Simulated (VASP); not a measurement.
Input:

```
Mg
1.0
    3.17683     0.00000     0.00000
   -1.58841     2.75122     0.00000
    0.00000     0.00000    10.31886
Mg
4
Direct
  0.97888   0.97367   0.99469
  0.99739   0.99065   0.50085
  0.34214   0.68482   0.25402
  0.68158   0.35086   0.75044
```

Method: PBE GGA, VASP's PBE PAW potentials (set 64) (plane waves; VASP 6.6.1). Settings: 300 eV cut-off, 7×7×2 Γ-centred mesh, Fermi-Dirac smearing of 0.050 eV, potentials Mg.

Question: Give the force on each atom (eV/Å).

Answer: 
| atom | Fx | Fy | Fz |
|---|---|---|---|
| Mg1 | 0.022 | 0.083 | 0.273 |
| Mg2 | 0.000 | 0.053 | 0.049 |
| Mg3 | -0.006 | -0.055 | -0.213 |
| Mg4 | -0.016 | -0.081 | -0.109 |

Question: Give the stress tensor in GPa (positive for a compressed cell).

Answer: 
```
-0.12  -0.02  -0.01
-0.02  -0.06   0.09
-0.01   0.09   2.73
```
The pressure is its mean diagonal, 0.85 GPa.

The structure comes from a computed database's Mg entry; how it stands against other phases isn't given here. The cell was not relaxed at this level, atoms are displaced from their ideal sites.
